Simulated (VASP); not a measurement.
The input files of a VASP run:

### INCAR
```
SYSTEM = FeS2
PREC = Accurate
ENCUT = 300
EDIFF = 1E-6
NELM = 100
ALGO = Normal
LREAL = .FALSE.
LASPH = .TRUE.
ISMEAR = -1
SIGMA = 0.02
GGA = RE
LMAXMIX = 4
LWAVE = .FALSE.
LCHARG = .FALSE.
ISIF = 2
```

### KPOINTS
```
Automatic
0
G
3 3 3
0.5 0.5 0.5
```

**POSCAR**
```
FeS2
1
    5.3968200000     0.0000000000     0.0000000000
    0.0000000000     5.3968200000     0.0000000000
    0.0000000000     0.0000000000     5.3968200000
Fe S
4 8
Direct
  0.0027750000   0.4934750000   0.5032420000
  0.5066120000   0.5045830000  -0.0080930000
  0.4955480000   0.0022030000   0.5041330000
  0.0036000000   0.0027730000   0.0109960000
  0.3828070000   0.1187280000   0.8956630000
  0.6169170000   0.8791490000   0.1068070000
  0.1222740000   0.8921490000   0.3745750000
  0.8768670000   0.1110350000   0.6213230000
  0.8860120000   0.3800940000   0.1082390000
  0.1048610000   0.6170150000   0.8832380000
  0.6099030000   0.6079630000   0.6234570000
  0.3918240000   0.3908350000   0.3764210000
```

POTCAR, in this order: Fe S (PBE.64 set). Program: vasp_std.

### Question
Write an equivalent input for the unnamed code.

### Answer
One equivalent input (not run):
Unnamed-code input:
```yaml
crystal:
  lattice:
    - [5.3968200, 0.0000000, 0.0000000]
    - [0.0000000, 5.3968200, 0.0000000]
    - [0.0000000, 0.0000000, 5.3968200]
  atoms:
    - { symbol: Fe, position: [0.0027750, 0.4934750, 0.5032420] }
    - { symbol: Fe, position: [0.5066120, 0.5045830, -0.0080930] }
    - { symbol: Fe, position: [0.4955480, 0.0022030, 0.5041330] }
    - { symbol: Fe, position: [0.0036000, 0.0027730, 0.0109960] }
    - { symbol: S, position: [0.3828070, 0.1187280, 0.8956630] }
    - { symbol: S, position: [0.6169170, 0.8791490, 0.1068070] }
    - { symbol: S, position: [0.1222740, 0.8921490, 0.3745750] }
    - { symbol: S, position: [0.8768670, 0.1110350, 0.6213230] }
    - { symbol: S, position: [0.8860120, 0.3800940, 0.1082390] }
    - { symbol: S, position: [0.1048610, 0.6170150, 0.8832380] }
    - { symbol: S, position: [0.6099030, 0.6079630, 0.6234570] }
    - { symbol: S, position: [0.3918240, 0.3908350, 0.3764210] }
kpoints:
  mp_grid: { grid: [3, 3, 3], shift: [0.5, 0.5, 0.5] }
hamiltonian:
  xc: revpbe
  pseudopotentials: { kind: paw }
scf:
  occupations: { method: fermi_dirac, width: 0.02 }
  max_iter: 100
output: { forces: true, stress: true, eigenvalues: true }
```
The two are equivalent in intent, not identical: each code has its own PAW files, so the cut-off isn't converted (ENCUT is set for VASP's; basis.ecutwfc is left out, and the unnamed code then takes the one that its files recommend); the unnamed code stops its SCF on the density residual and VASP on the energy change (EDIFF).

The structure comes from a computed database's FeS2 entry; how it stands against other phases isn't given here. The cell was not relaxed at this level, atoms are displaced from their ideal sites.
